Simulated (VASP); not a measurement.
## Li₃Bi in VASP 6.6.1, single-point calculation

INCAR

```
LWAVE = .FALSE.
LCHARG = .FALSE.
NBANDS = 20
SIGMA = 0.01
ALGO = Normal
ISMEAR = 0
MAGMOM = 2 -2 2 2
ENCUT = 520
ISPIN = 2
NELM = 120
METAGGA = R2SCAN
IBRION = -1
LASPH = .TRUE.
LREAL = .FALSE.
NSW = 0
ISIF = 2
EDIFF = 1E-7
PREC = Accurate
```

KPOINTS

```
KPOINTS created by Atomic Simulation Environment
0
Gamma
6 6 6
0 0 0
```

POSCAR

```
Li Bi
 1.0000000000000000
    -0.0000000000000000    3.3506946163408573    3.3506946163408573
     3.3506946163408573   -0.0000000000000000    3.3506946163408573
     3.3506946163408573    3.3506946163408573    0.0000000000000000
 Li  Bi
   3   1
Cartesian
  1.6753473081704287  1.6753473081704287  1.6753473081704287
  5.0260419245112864  5.0260419245112864  5.0260419245112864
  3.3506946163408573  3.3506946163408573  3.3506946163408573
  0.0000000000000000 -0.0000000000000000 -0.0000000000000000
```

The recommended PBE PAW datasets give the neutral cell 24 valence electrons.

Command

```
mpirun -np 1 vasp_std
```

OSZICAR

```
N       E                     dE             d eps       ncg     rms          rms(c)
DAV:   1     0.154527154660E+03    0.15453E+03   -0.11988E+04  1280   0.136E+03
DAV:   2    -0.340280537465E+02   -0.18856E+03   -0.18343E+03  1300   0.371E+02
DAV:   3    -0.550795412256E+02   -0.21051E+02   -0.20905E+02  2220   0.102E+02
DAV:   4    -0.571226020699E+02   -0.20431E+01   -0.20222E+01  1896   0.273E+01
DAV:   5    -0.572658887763E+02   -0.14329E+00   -0.14323E+00  1972   0.600E+00    0.324E+01
DAV:   6    -0.645991886199E+02   -0.73333E+01   -0.13913E+01  2128   0.291E+01    0.140E+01
DAV:   7    -0.680697095138E+02   -0.34705E+01   -0.47130E+00  1732   0.131E+01    0.129E+00
DAV:   8    -0.681984284311E+02   -0.12872E+00   -0.83154E-01  1780   0.540E+00    0.722E-01
DAV:   9    -0.682209876792E+02   -0.22559E-01   -0.86217E-02  2040   0.179E+00    0.279E-01
DAV:  10    -0.682255625181E+02   -0.45748E-02   -0.11015E-02  1692   0.814E-01    0.116E-01
DAV:  11    -0.682269496342E+02   -0.13871E-02   -0.58811E-03  1556   0.414E-01    0.501E-02
DAV:  12    -0.682271609988E+02   -0.21136E-03   -0.54334E-04  1832   0.169E-01    0.227E-02
DAV:  13    -0.682272267911E+02   -0.65792E-04   -0.13112E-04  1776   0.695E-02    0.105E-02
DAV:  14    -0.682272431254E+02   -0.16334E-04   -0.28658E-05  1672   0.298E-02    0.335E-03
DAV:  15    -0.682272467961E+02   -0.36707E-05   -0.27199E-06  1664   0.110E-02    0.146E-03
DAV:  16    -0.682272499772E+02   -0.31810E-05   -0.47455E-07  1392   0.624E-03    0.527E-04
DAV:  17    -0.682272513738E+02   -0.13967E-05   -0.14074E-07  1300   0.314E-03    0.221E-04
DAV:  18    -0.682272513638E+02    0.10004E-07   -0.28970E-08   916   0.124E-03
   1 F= -.68227251E+02 E0= -.68227251E+02  d E =-.149752E-57  mag=    -0.0000
```

It converged. Results: pressure -0.4 GPa; magnetic moment of the cell 0.00 μB.

On sound settings r²SCAN gives a gap of 0.83 eV on its mesh and a pressure of -0.4 GPa for the intended cell.

The run took about 2.7 min on one core of a shared host (Intel Xeon Platinum 8488C) and held 0.27 GiB at most.
